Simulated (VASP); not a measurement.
Consider the following.

```xyz
4
Lattice="1.8600 -3.2216 0.0000 1.8600 3.2216 0.0000 0.0000 0.0000 5.7000" Properties=species:S:1:pos:R:3 pbc="T T T"
Mn     0.0000     0.0000     2.8500
Mn     0.0000     0.0000     0.0000
As     1.8600     1.0739     1.4250
As     1.8600    -1.0739     4.2750
```
Starting moments (μB, in the order of the record's atoms Mn Mn As As): 3.5 3.5 0.0 0.0.

Computed with PBEsol GGA, VASP's PBE PAW potentials (set 64) (plane waves; VASP). Run with 300 eV cut-off, 5×5×3 Γ-centred mesh, Fermi-Dirac smearing of 0.10 eV, potentials Mn_pv As.

At this cut-off the stress carries a Pulay error, which pulls relaxed volumes low. Energy and stress use the plane-wave basis of the starting cell. The moments were started parallel, and other spin orders were not tried in this run.

Task: The ions, cell shape and volume are relaxed. Predict the relaxed structure.

Result: 
```xyz
4
Lattice="1.7785 -3.0805 0.0000 1.7785 3.0805 0.0000 0.0000 0.0000 5.3529" Properties=species:S:1:pos:R:3 pbc="T T T"
Mn     0.0000     0.0000     2.6764
Mn     0.0000     0.0000     0.0000
As     1.7785     1.0268     1.3382
As     1.7785    -1.0268     4.0147
```
Space group P6_3/mmc (194), at a tolerance of 0.03 Å. The cell ends with 4.61 μB, on the sites 2.36 2.36 -0.09 -0.09 μB.

Task: How do energy and volume change from the first to the last step?

Result: The energy (σ→0) changes by -77.4 meV/atom and the volume by -14.1 %, in 4 ionic steps.

The structure is a typed MnAs crystal. This run relaxes it. Symmetry was kept, so distortions that lower it aren't found. The k-mesh is coarse (spacing up to 0.41 per Å, 2π included), so the numbers may not be converged in it. The run is one of a series of settings (EDIFFG = -0.01, IBRION = 2, ISIF = 3, NSW = 50 against the base run), some of them coarse on purpose.
